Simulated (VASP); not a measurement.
Data:

```yaml
crystal:
  lattice:
    - [1.77745, -3.07864, 0.00000]
    - [1.77745, 3.07864, 0.00000]
    - [0.00000, 0.00000, 6.31682]
  atoms:
    - { symbol: Ti, position: [0.00000, 0.00000, 0.00000] }
    - { symbol: Se, position: [0.33333, 0.66667, 0.24120] }
    - { symbol: Se, position: [0.66667, 0.33333, 0.75880] }
```

These are r2SCAN meta-GGA, VASP's PBE PAW potentials (set 64) (plane waves; VASP) values and carry that method's errors. Numerical set-up: 520 eV cut-off, 11×11×6 Γ-centred mesh, tetrahedra with Blöchl corrections, potentials Ti_sv Se.

Q: Give the energies of bands 7 to 15 at the high-symmetry points, in eV from the Fermi level.

A: 
```tsv
band	Γ	M	K	A	L	H
7	-5.34	-5.37	-4.41	-4.20	-5.42	-4.40
8	-2.67	-4.13	-4.19	-2.64	-4.61	-4.40
9	-2.67	-2.96	-4.19	-2.64	-2.96	-4.14
10	-0.40	-2.67	-2.74	-2.49	-2.78	-3.16
11	0.22	-2.67	-2.74	0.11	-1.65	-2.43
12	0.22	-1.55	-2.73	0.11	-1.34	-2.43
13	0.40	0.10	1.10	0.40	-0.09	1.11
14	0.40	1.30	1.56	0.40	1.30	1.32
15	0.73	1.72	1.56	1.22	1.70	1.32
```

It has no gap at this level: it comes out as a metal or semimetal.

The compound is TiSe2 in the 1T layered structure. It was relaxed first, which changed the volume by +6 %.
